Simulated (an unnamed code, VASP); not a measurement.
# Cross-check of SnSe2 between VASP and the unnamed code, part 2 of 2

Aim: how closely do two programs agree when they are given the same cell, functional and k mesh? The cell is generated by rule, not measured, and may not be a known phase. The cell is taken from a series of runs on this material, whose earlier steps may have relaxed, scaled, displaced or heated it; both programs get it as it stands.

VASP 6.6.1 and the unnamed code.

So far. Step 2 (VASP: single point, PBEsol, pair 1): The run ends at a pressure of 0.03 GPa, with forces up to 0.50 eV/Å. Step 3 (unnamed code: single point, PBEsol, pair 1): The run ends at a pressure of -0.02 GPa, with forces up to 0.50 eV/Å.

**5. VASP: single point, PBEsol, pair 2**

Level of this step: PBEsol; plane waves and PAW (Sn_d, Se); invented cell (VASP).

With cell and atoms fixed, the geometry can't cause a difference; cores, projectors, grids and the points listed under the comparison can.

File INCAR:

```
SYSTEM = SnSe2
PREC = Accurate
ENCUT = 500
EDIFF = 1E-06
NELM = 120
ISMEAR = 1
SIGMA = 0.2
LREAL = .FALSE.
ALGO = Normal
GGA = PS
NBANDS = 64
LORBIT = 11
LWAVE = .FALSE.
LCHARG = .FALSE.
ISIF = 2
LASPH = .TRUE.
GGA_COMPAT = .FALSE.
KPAR = 2
```

File POSCAR:

```
SnSe2
1.0
    0.0000000000      0.0000000000     -6.7556461880
    6.7556461880      0.0000000000      0.0000000000
    3.3778230940     -6.7556461880     -3.3778230940
Sn Se
4 8
Direct
    0.7500000000      0.2500000000      0.5000000000
    0.2500000000      0.7500000000      0.5000000000
    0.5000000000      0.5000000000      0.0000000000
    0.0000000000      0.0000000000      0.0000000000
    0.6250000000      0.6723677856      0.2500000000
    0.1250000000      0.0776322144      0.2500000000
    0.3276322144      0.8750000000      0.7500000000
    0.9223677856      0.3750000000      0.7500000000
    0.4223677856      0.3750000000      0.7500000000
    0.8276322144      0.8750000000      0.7500000000
    0.1250000000      0.5776322144      0.2500000000
    0.6250000000      0.1723677856      0.2500000000
```

File KPOINTS:

```
Automatic mesh
0
Gamma
6 6 6
0 0 0
```

PAW data sets: Sn_d and Se (PBE family, release 64).

Launch:

```sh
$ mpirun -np 2 vasp_std
```

Numbers of over 12 decimals in the logs are rounded to 6 here.

The program printed:

```text
[banner, memory and clock lines left out]
running    2 mpi-ranks, on    1 nodes
[...]
[... a notice as in an earlier step ...]

 LDA part: xc-table for (Slater+PW92), standard interpolation
 POSCAR, INCAR and KPOINTS ok, starting setup
[...]
entering main loop
       N       E                     dE             d eps       ncg     rms          rms(c)
DAV:   1     0.114973843280E+04    0.11497E+04   -0.43920E+04  4064   0.185E+03
DAV:   2     0.168513949707E+03   -0.98122E+03   -0.95205E+03  3936   0.546E+02
DAV:   3    -0.317855023332E+02   -0.20030E+03   -0.19321E+03  4488   0.199E+02
DAV:   4    -0.481806466451E+02   -0.16395E+02   -0.15928E+02  4592   0.563E+01
[...]
DAV:  11    -0.478712532326E+02   -0.44495E-04   -0.72575E-05  4832   0.320E-02    0.977E-03
DAV:  12    -0.478712573608E+02   -0.41282E-05   -0.85779E-06  3872   0.122E-02    0.385E-03
DAV:  13    -0.478712581943E+02   -0.83348E-06   -0.66841E-07  2656   0.370E-03
   1 F= -.47871258E+02 E0= -.47872392E+02  d E =0.339993E-02
```

OUTCAR, selected parts (step 5):

```text
  Total        1.4229870     -0.9969535      1.4229870      0.0000000      0.0000000      0.0000000
  in kB        7.3945345     -5.1806565      7.3945345      0.0000000      0.0000000      0.0000000
  external PRESSURE =       3.2028041 kB  Pullay stress =       0.0000000 kB

 POSITION                                       TOTAL-FORCE (eV/Angst)
 -----------------------------------------------------------------------------------
      3.37782     -3.37782     -6.75565        -0.000000      0.000000     -0.000000
      6.75565     -3.37782     -3.37782        -0.000000      0.000000     -0.000000
      3.37782      0.00000     -3.37782        -0.000000      0.000000     -0.000000
      0.00000      0.00000      0.00000        -0.000000      0.000000     -0.000000
      5.38673     -1.68891     -5.06673         0.348966      0.000000     -0.000000
      1.36891     -1.68891     -1.68891        -0.348966      0.000000     -0.000000
      8.44456     -5.06673     -4.74673        -0.000000      0.000000      0.348966
      5.06673     -5.06673     -8.76456        -0.000000      0.000000     -0.348966
      5.06673     -5.06673     -5.38673        -0.000000     -0.000000     -0.348966
      8.44456     -5.06673     -8.12456        -0.000000     -0.000000      0.348966
      4.74673     -1.68891     -1.68891        -0.348966     -0.000000     -0.000000
      2.00891     -1.68891     -5.06673         0.348966     -0.000000     -0.000000
 -----------------------------------------------------------------------------------
    total drift:                               -0.000000     -0.000000     -0.000000

  FREE ENERGIE OF THE ION-ELECTRON SYSTEM (eV)
  ---------------------------------------------------
  free  energy   TOTEN  =       -47.8712581943 eV

  energy  without entropy=      -47.8746581229  energy(sigma->0) =      -47.87239150

[... 2 parts as in an earlier step ...]

[... 1 further part left out ...]
[key lines of the parts left out:]
E-fermi :   4.6618
```

The run ends at a pressure of 0.32 GPa, with forces up to 0.35 eV/Å.

**6. The unnamed code: single point, PBEsol, pair 2**

The same cell, functional, mesh and smearing now go to the unnamed code, which takes its cutoff from its data sets.

The cell is taken from a series of runs on this material, whose earlier steps may have relaxed, scaled, displaced or heated it; both programs get it as it stands.

File input.yaml:

```yaml
crystal:
  lattice:
    - [0.0, 0.0, -6.755646188]
    - [6.755646188, 0.0, 0.0]
    - [3.377823094, -6.755646188, -3.377823094]
  atoms:
    - { symbol: Sn, position: [0.75, 0.25, 0.5] }
    - { symbol: Sn, position: [0.25, 0.75, 0.5] }
    - { symbol: Sn, position: [0.5, 0.5, 0.0] }
    - { symbol: Sn, position: [0.0, 0.0, 0.0] }
    - { symbol: Se, position: [0.625, 0.6723677856, 0.25] }
    - { symbol: Se, position: [0.125, 0.0776322144, 0.25] }
    - { symbol: Se, position: [0.3276322144, 0.875, 0.75] }
    - { symbol: Se, position: [0.9223677856, 0.375, 0.75] }
    - { symbol: Se, position: [0.4223677856, 0.375, 0.75] }
    - { symbol: Se, position: [0.8276322144, 0.875, 0.75] }
    - { symbol: Se, position: [0.125, 0.5776322144, 0.25] }
    - { symbol: Se, position: [0.625, 0.1723677856, 0.25] }
kpoints:
  mp_grid: { grid: [6, 6, 6] }
hamiltonian:
  xc: pbesol
scf:
  occupations: { method: methfessel_paxton, width: 0.2 }
output:
  forces: true
  stress: true
  eigenvalues: true
```

Launch:

```sh
$ dft run input.yaml --threads 4 --pin off --max-ram 7168MiB --backend cpu --events-out ev --progress --plain --runs-dir out
```

The program printed:

```text
[...]
Crystal: 12 atoms, lattice volume = 308.319 Å³
Basis set: ecut = 420 eV, 6063 PW (Γ), exchange–correlation on 96×96×120 points (8 copies of the dense FFT grid, shifted against one another)
Bands: 111, of which v1, the nominal top of the filled ones, is band 92 counted from 1 (91 counted from 0)
Symmetry: 16 space group operations
[...]
k-points: 30 of 216
[...]
k-point 0: bands = [... 88 lower, 8.2838, 8.7630, 8.7630, 8.7699, 8.8274, 9.0298, 9.9291, 10.0551, ... 15 higher]
  k-point 1: bands = [... 88 lower, 8.0450, 8.6097, 8.6999, 8.6999, 8.7108, 9.0977, 9.6353, 9.8863, ... 15 higher]
  k-point 2: bands = [... 88 lower, 8.3480, 8.3480, 8.5305, 8.5857, 8.5857, 8.7695, 9.2478, 9.7292, ... 15 higher]
  k-point 29: bands = [... 88 lower, 7.1226, 7.1226, 8.0368, 8.0368, 9.2840, 9.2840, 9.6571, 9.6571, ... 15 higher]
[key lines of the parts left out:]
SCF converged after 6 iterations
Free energy (F): -67192.796162 eV
Fermi energy:    8.612099 eV
P = ⅓ Tr σ = 0.2646 GPa (2.646 kbar)
```

The job ended after 14 s (4 threads of Arm Neoverse V1, shared host; peak memory 1.4 GiB).

The run ends at a pressure of 0.26 GPa, with forces up to 0.35 eV/Å.

**7. Side by side**

What differs besides the data sets and the points named for the pairs above, as far as they apply: the data sets hold 184 valence electrons in the unnamed code (on its default PAW (the set named soft_2) files) and 104 in VASP. Total energies have different zeros and are not compared.

Both answers:

| quantity | unnamed code | VASP | difference |
| --- | --- | --- | --- |
| pressure (GPa) | 0.26 | 0.32 | -0.06 |

Forces on 7 of the 12 atoms, those with the largest forces and the largest differences (eV/Å; atoms numbered as in POSCAR):

| atom | unnamed code x, y, z | VASP x, y, z |
| --- | --- | --- |
| Se5 | 0.352, 0.000, 0.000 | 0.349, 0.000, 0.000 |
| Se6 | -0.352, 0.000, 0.000 | -0.349, 0.000, 0.000 |
| Se8 | 0.000, 0.000, -0.352 | 0.000, 0.000, -0.349 |
| Se9 | 0.000, 0.000, -0.352 | 0.000, 0.000, -0.349 |
| Se10 | 0.000, 0.000, 0.352 | 0.000, 0.000, 0.349 |
| Se11 | -0.352, 0.000, 0.000 | -0.349, 0.000, 0.000 |
| Se12 | 0.352, 0.000, 0.000 | 0.349, 0.000, 0.000 |

The forces differ by 1.5 meV/Å r.m.s., which is 0.9 % of the r.m.s. force of 0.165 eV/Å (both taken over all components).

**8. The unnamed code: single point, PBEsol, pair 3**

With cell and atoms fixed, the geometry can't cause a difference; cores, projectors, grids and the points listed under the comparison can.

The cell is taken from a series of runs on this material, whose earlier steps may have relaxed, scaled, displaced or heated it; both programs get it as it stands.

File input.yaml:

```yaml
crystal:
  lattice:
    - [0.0, 0.0, -6.755646188]
    - [6.755646188, 0.0, 0.0]
    - [3.377823094, -6.755646188, -3.377823094]
  atoms:
    - { symbol: Sn, position: [0.75, 0.25, 0.5] }
    - { symbol: Sn, position: [0.25, 0.75, 0.5] }
    - { symbol: Sn, position: [0.5, 0.5, 0.0] }
    - { symbol: Sn, position: [0.0, 0.0, 0.0] }
    - { symbol: Se, position: [0.625, 0.7138145979, 0.25] }
    - { symbol: Se, position: [0.125, 0.0361854021, 0.25] }
    - { symbol: Se, position: [0.2861854021, 0.875, 0.75] }
    - { symbol: Se, position: [0.9638145979, 0.375, 0.75] }
    - { symbol: Se, position: [0.4638145979, 0.375, 0.75] }
    - { symbol: Se, position: [0.7861854021, 0.875, 0.75] }
    - { symbol: Se, position: [0.125, 0.5361854021, 0.25] }
    - { symbol: Se, position: [0.625, 0.2138145979, 0.25] }
kpoints:
  mp_grid: { grid: [6, 6, 6] }
hamiltonian:
  xc: pbesol
scf:
  occupations: { method: methfessel_paxton, width: 0.2 }
output:
  forces: true
  stress: true
  eigenvalues: true
```

The program printed:

```text
[...]
Crystal: 12 atoms, lattice volume = 308.319 Å³
Basis set: ecut = 420 eV, 6063 PW (Γ), exchange–correlation on 96×96×120 points (8 copies of the dense FFT grid, shifted against one another)
Bands: 111, of which v1, the nominal top of the filled ones, is band 92 counted from 1 (91 counted from 0)
Symmetry: 16 space group operations
[...]
k-points: 30 of 216
[...]
k-point 0: bands = [... 88 lower, 7.9719, 8.4022, 8.4410, 8.7092, 8.7092, 8.8363, 10.1397, 10.1397, ... 15 higher]
  k-point 1: bands = [... 88 lower, 8.0816, 8.1049, 8.3444, 8.7362, 8.7362, 9.0107, 10.4309, 10.4309, ... 15 higher]
  k-point 2: bands = [... 88 lower, 8.1408, 8.5048, 8.5048, 8.7750, 8.7750, 9.2698, 9.5284, 10.1395, ... 15 higher]
  k-point 29: bands = [... 88 lower, 7.1999, 7.1999, 8.0146, 8.0146, 9.2366, 9.2366, 9.5510, 9.5510, ... 15 higher]
[key lines of the parts left out:]
SCF converged after 6 iterations
Free energy (F): -67192.744015 eV
Fermi energy:    8.561630 eV
P = ⅓ Tr σ = 2.6562 GPa (26.562 kbar)
```

Wall time 13 s (4 threads of Arm Neoverse V1, shared host); peak memory 1.4 GiB.

The run ends at a pressure of 2.66 GPa, with forces up to 0.42 eV/Å.

**9. VASP: single point, PBEsol, pair 3**

The same cell, functional, mesh and smearing now go to VASP, with its own data sets.

INCAR is that of step 5.

File POSCAR:

```
SnSe2
1.0
    0.0000000000      0.0000000000     -6.7556461880
    6.7556461880      0.0000000000      0.0000000000
    3.3778230940     -6.7556461880     -3.3778230940
Sn Se
4 8
Direct
    0.7500000000      0.2500000000      0.5000000000
    0.2500000000      0.7500000000      0.5000000000
    0.5000000000      0.5000000000      0.0000000000
    0.0000000000      0.0000000000      0.0000000000
    0.6250000000      0.7138145979      0.2500000000
    0.1250000000      0.0361854021      0.2500000000
    0.2861854021      0.8750000000      0.7500000000
    0.9638145979      0.3750000000      0.7500000000
    0.4638145979      0.3750000000      0.7500000000
    0.7861854021      0.8750000000      0.7500000000
    0.1250000000      0.5361854021      0.2500000000
    0.6250000000      0.2138145979      0.2500000000
```

KPOINTS is that of step 5.

Launch:

```sh
$ mpirun -np 2 vasp_std
```

The program printed:

```text
[... set-up lines as in an earlier step ...]
 entering main loop
       N       E                     dE             d eps       ncg     rms          rms(c)
DAV:   1     0.114872458145E+04    0.11487E+04   -0.44031E+04  4096   0.185E+03
DAV:   2     0.169964812042E+03   -0.97876E+03   -0.94919E+03  3888   0.545E+02
DAV:   3    -0.324351593442E+02   -0.20240E+03   -0.19549E+03  4512   0.199E+02
DAV:   4    -0.484656800740E+02   -0.16031E+02   -0.15647E+02  4560   0.566E+01
[...]
DAV:  12    -0.478097254373E+02   -0.26849E-05   -0.21786E-05  3824   0.182E-02    0.592E-03
DAV:  13    -0.478097266568E+02   -0.12195E-05   -0.14370E-06  3088   0.545E-03    0.172E-03
DAV:  14    -0.478097265438E+02    0.11306E-06   -0.43259E-07  2552   0.354E-03
   1 F= -.47809727E+02 E0= -.47810804E+02  d E =0.323370E-02
```

Parts of OUTCAR (step 9):

```text
  Total        5.5712278      4.6153581      5.5712278      0.0000000      0.0000000      0.0000000
  in kB       28.9508160     23.9836512     28.9508160      0.0000000      0.0000000      0.0000000
  external PRESSURE =      27.2950944 kB  Pullay stress =       0.0000000 kB

 POSITION                                       TOTAL-FORCE (eV/Angst)
 -----------------------------------------------------------------------------------
      3.37782     -3.37782     -6.75565        -0.000000     -0.000000     -0.000000
      6.75565     -3.37782     -3.37782        -0.000000     -0.000000     -0.000000
      3.37782      0.00000     -3.37782        -0.000000      0.000000     -0.000000
      0.00000      0.00000      0.00000        -0.000000     -0.000000     -0.000000
      5.66673     -1.68891     -5.06673        -0.419950      0.000000     -0.000000
      1.08891     -1.68891     -1.68891         0.419950      0.000000     -0.000000
      8.44456     -5.06673     -4.46673        -0.000000     -0.000000     -0.419950
      5.06673     -5.06673     -9.04456        -0.000000     -0.000000      0.419950
      5.06673     -5.06673     -5.66673        -0.000000      0.000000      0.419950
      8.44456     -5.06673     -7.84456        -0.000000     -0.000000     -0.419950
      4.46673     -1.68891     -1.68891         0.419950      0.000000     -0.000000
      2.28891     -1.68891     -5.06673        -0.419950      0.000000     -0.000000
 -----------------------------------------------------------------------------------
    total drift:                               -0.000000      0.000000      0.000000

  FREE ENERGIE OF THE ION-ELECTRON SYSTEM (eV)
  ---------------------------------------------------
  free  energy   TOTEN  =       -47.8097265438 eV

  energy  without entropy=      -47.8129602473  energy(sigma->0) =      -47.81080444

[... 2 parts as in an earlier step ...]

[... 1 further part left out ...]
[key lines of the parts left out:]
E-fermi :   4.6142
```

The run ends at a pressure of 2.73 GPa, with forces up to 0.42 eV/Å.

**10. Side by side**

What differs besides the data sets and the points named for the pairs above, as far as they apply: the data sets hold 184 valence electrons in the unnamed code (on its default PAW (the set named soft_2) files) and 104 in VASP. Total energies have different zeros and are not compared.

The two programs side by side:

| quantity | unnamed code | VASP | difference |
| --- | --- | --- | --- |
| pressure (GPa) | 2.66 | 2.73 | -0.07 |

Forces on 7 of the 12 atoms, those with the largest forces and the largest differences (eV/Å; atoms numbered as in POSCAR):

| atom | unnamed code x, y, z | VASP x, y, z |
| --- | --- | --- |
| Se5 | -0.415, 0.000, 0.000 | -0.420, 0.000, 0.000 |
| Se6 | 0.415, 0.000, 0.000 | 0.420, 0.000, 0.000 |
| Se7 | 0.000, 0.000, -0.415 | 0.000, 0.000, -0.420 |
| Se8 | 0.000, 0.000, 0.415 | 0.000, 0.000, 0.420 |
| Se10 | 0.000, 0.000, -0.415 | 0.000, 0.000, -0.420 |
| Se11 | 0.415, 0.000, 0.000 | 0.420, 0.000, 0.000 |
| Se12 | -0.415, 0.000, 0.000 | -0.420, 0.000, 0.000 |

The forces differ by 2.3 meV/Å r.m.s., which is 1.2 % of the r.m.s. force of 0.198 eV/Å (both taken over all components).

**11. What came out**

* r.m.s. force difference (single point, PBEsol, pair 1): 0.38 % of the r.m.s. force
* r.m.s. force difference (single point, PBEsol, pair 2): 1.5 meV/Å
* r.m.s. force difference (single point, PBEsol, pair 3): 2.3 meV/Å

What this shows: The r.m.s. force difference is 2.3 meV/Å (single point, PBEsol, pair 3), within the 12 meV/Å picked in this series as the mark of a large difference. The data sets hold unlike numbers of valence electrons (184 in the unnamed code and 104 in VASP), so part of the differences may come from the potentials. 1 further pair of this series is not shown here. Such differences can come from data sets, numerical settings and the points named under the comparisons, not from the functional's error against experiment.

[Lines on the potential files, build, host, timing and source positions are cut from VASP's logs without a mark.]

[Logs are printed without paths, hosts, clocks, repeated set-up lines and the standing remarks that a program may print on its own settings, such as how far it seeks lower states.]

[Hosts, paths, dates, database ids (printed as entryN), source tags and the programs' standing remarks are cut or masked in the printed files.]

[VASP runs that did not converge can be left out without a line of their own.]
